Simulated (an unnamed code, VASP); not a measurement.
# NaLiAlCl4: VASP beside the unnamed code

File INCAR:

```
ALGO     = Normal         # electronic algorithm
EDIFF    = 1E-7           # SCF threshold, eV
EDIFFG   = -0.04          # ionic threshold
ENCUT    = 600            # plane-wave cutoff, eV
GGA      = PE             # functional
IBRION   = 2              # ionic algorithm
ISIF     = 3              # what is computed and relaxed
ISMEAR   = 0              # smearing method
LASPH    = T              # aspherical terms in the spheres
LCHARG   = F              # write CHGCAR
LREAL    = F              # projectors in reciprocal space
LWAVE    = F              # write WAVECAR
NELM     = 60             # most SCF steps
NSW      = 90             # ionic steps
PREC     = Accurate       # precision mode
SIGMA    = 0.1            # smearing width, eV
```

Contents of KPOINTS:

```
k-points
0
Gamma
  4 4 4
```

File POSCAR:

```
NaLiAlCl4
1.0
    0.0000000000      4.3723435000      4.3723435000
    4.3723435000      0.0000000000      4.3723435000
    4.3723435000      4.3723435000      0.0000000000
Na Li Al Cl
1 1 1 4
Direct
    0.0000000000      0.0000000000      0.0000000000
    0.2500000000      0.2500000000      0.2500000000
    0.5000000000      0.5000000000      0.5000000000
    0.3757583900      0.8727248200      0.3757583900
    0.3757583900      0.3757583900      0.3757583900
    0.8727248200      0.3757583900      0.3757583900
    0.3757583900      0.3757583900      0.8727248200
```

Input for the unnamed code:

```yaml
crystal:
  lattice:
    - [0.0, 4.3723435, 4.3723435]
    - [4.3723435, 0.0, 4.3723435]
    - [4.3723435, 4.3723435, 0.0]
  atoms:
    - { symbol: Na, position: [0.0, 0.0, 0.0] }
    - { symbol: Li, position: [0.25, 0.25, 0.25] }
    - { symbol: Al, position: [0.5, 0.5, 0.5] }
    - { symbol: Cl, position: [0.37575839, 0.87272482, 0.37575839] }
    - { symbol: Cl, position: [0.37575839, 0.37575839, 0.37575839] }
    - { symbol: Cl, position: [0.87272482, 0.37575839, 0.37575839] }
    - { symbol: Cl, position: [0.37575839, 0.37575839, 0.87272482] }
basis:
  ecutwfc: 420
kpoints:
  mp_grid: { grid: [4, 4, 4] }
hamiltonian:
  xc: pbe
scf:
  occupations: { method: gaussian, width: 0.1 }
  lower_state_search: "off"
output:
  forces: true
  stress: true
  eigenvalues: true
relax:
  adjacent_minimum: "off"
  f_tol: 0.04
  max_steps: 70
  cell: { stress_tol: 0.4 }
```

Alike in both runs: task relaxation of cell and atoms; functional PBE; k mesh 4 × 4 × 4; occupations gaussian, width 0.1 eV; no spin polarisation.

```csv
,VASP,unnamed code
version,VASP 6.6.1,unnamed code
potentials or method,"VASP PAW PBE potentials, release 64 (Na_pv, Li_sv, Al, Cl)","scalar-relativistic, plane waves, PAW"
plane-wave cutoff (eV),600,420
valence electrons in the cell,41,43
```

|  | VASP | unnamed code | unnamed code less VASP |
| --- | --- | --- | --- |
| gap on the k mesh at the Fermi level, each at its own relaxed structure (eV) | none | none | - |
| relaxed volume (Å³/atom) | 42.75 | 41.84 | -0.905 |
| relaxed cell length with the largest relative difference (Å) | 7.508 | 7.454 | -0.0533 |
| energy change over the relaxation (meV/atom) | -834 | -846 | -11.9 |

A gap of «none» marks a metal or a gap that the smearing closes. The two sets of potentials don't hold the same shells in valence.

Caveats: the cutoff is under 1.25 times the usual one of these potentials, so pressure, stress and relaxed cells hold a basis-set (Pulay) error (VASP); the volume moved by over 15 % (VASP); an odd number of electrons without spin polarisation forces a metal; a magnetic or distorted state may lie lower.

Time and hardware:

- unnamed code: 46 s of wall time on 1 thread of an Arm Neoverse V2, started by `dft run input.yaml --threads 1 --pin off --max-ram 2048MiB --backend cpu --events-out ev --progress --plain --runs-dir out`.

Each time is that of a single run on a shared host, so it is rough. The unnamed code's time covers its whole relaxation, of 9 steps. The unnamed code was a development build. These times show the scale of the cost.
